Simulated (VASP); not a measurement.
Calculation: PBE GGA, VASP's PBE PAW potentials (set 64) (plane waves; VASP).

A VASP calculation is set up with these files.

INCAR:
```
! general
SYSTEM  = PbI2
PREC    = Accurate
ENCUT   = 520
LREAL   = .False.   ! projection in real space or not
LASPH   = .True.   ! aspherical one-centre terms

! electronic loop
EDIFF   = 1E-6   ! SCF stop (eV)
NELM    = 100
ALGO    = Normal
LMAXMIX = 4

! smearing
ISMEAR  = 0
SIGMA   = 0.05   ! width (eV)

! functional
GGA     = PE   ! PBE

! ions
IBRION  = 2   ! conjugate gradients
NSW     = 60   ! most ionic steps
ISIF    = 3   ! ions, shape and volume
EDIFFG  = -0.02

! output
LWAVE   = .False.
LCHARG  = .False.
```

**KPOINTS**
```
kpoints
0
G
  5 5 3
```

File POSCAR:
```
PbI2
1
    2.3344859767    -4.0434484910    -0.0000000000
    2.3344859767     4.0434484910     0.0000000000
    0.0000000000     0.0000000000     7.5604312717
Pb I
1 2
Direct
  0.0000000000   0.0000000000   0.0000000000
  0.3333330000   0.6666670000   0.2456995971
  0.6666670000   0.3333330000   0.7543004029
```

POTCAR, in this order: Pb_d I (PBE.64 set). Program: vasp_std.

Without a dispersion term in the relaxation, distances and binding between the weakly bound layers, chains or molecules are unreliable, and so is what depends on them.

### Question
What does the run give for the energy per atom (σ→0), volume per atom?

### Answer

```
Item                           Result
---------------------  --------------
energy per atom (σ→0)  -2.873 eV/atom
volume per atom        47.77 Å^3/atom
```

OSZICAR:
```
...
       N       E                     dE             d eps       ncg     rms          rms(c)
DAV:   1    -0.862209222090E+01   -0.39657E-02   -0.11475E-01   546   0.468E+00    0.329E-01
DAV:   2    -0.861895521719E+01    0.31370E-02   -0.63205E-03   556   0.110E+00    0.124E-01
DAV:   3    -0.861832875831E+01    0.62646E-03   -0.23946E-03   556   0.619E-01    0.497E-02
DAV:   4    -0.861832333306E+01    0.54252E-05   -0.44486E-05   502   0.526E-02    0.387E-02
DAV:   5    -0.861831402126E+01    0.93118E-05   -0.24378E-05   532   0.408E-02    0.866E-03
DAV:   6    -0.861831360793E+01    0.41332E-06   -0.12529E-06   248   0.108E-02
   2 F= -.86183136E+01 E0= -.86183136E+01  d E =-.186944E-03
```

The compound is PbI2 in the 1T layered structure. This run relaxes it. Symmetry was kept, so distortions that lower it aren't found. The start is the result of an earlier pass.
